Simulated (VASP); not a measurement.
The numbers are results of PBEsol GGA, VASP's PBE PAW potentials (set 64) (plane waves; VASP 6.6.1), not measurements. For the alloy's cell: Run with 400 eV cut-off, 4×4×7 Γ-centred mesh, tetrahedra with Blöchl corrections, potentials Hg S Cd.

```tsv
end member	E (eV/atom)	V (Å³/atom)	gap (eV)
CdS (zinc blende)	-3.4060	24.72	1.01
HgS (zinc blende)	-2.6392	25.52	0.00
```

An ordered cell with a fraction 0.50 of the second end member relaxes to

```xyz
8
Lattice="0.0062 5.8532 5.8506 5.8610 -0.0016 5.8584 2.9297 2.9297 0.0000" Properties=species:S:1:pos:R:3 pbc="T T T"
Hg     0.0091     5.8503     5.8477
Hg     2.9396     5.8495     8.7769
S      1.4583     1.4715     1.4711
S      4.3888     1.4707     4.4003
S      1.4793     4.3801     4.3783
S      4.4098     4.3793     7.3075
Cd     8.7882     5.8604     8.7898
Cd     5.8577     5.8612     5.8606
```

Unless said otherwise, spin-orbit coupling is left out, though it shifts the bands of the heavy elements here.

Problem. Estimate the mixing energy, the deviation from a linear volume and the gap.

Solution. Its energy is -3.0195 eV/atom, so the mixing energy is 3 meV/atom. The volume of 25.11 Å³/atom lies -0.1 % from the linear mean. The cell is gapped, 0.10 eV.
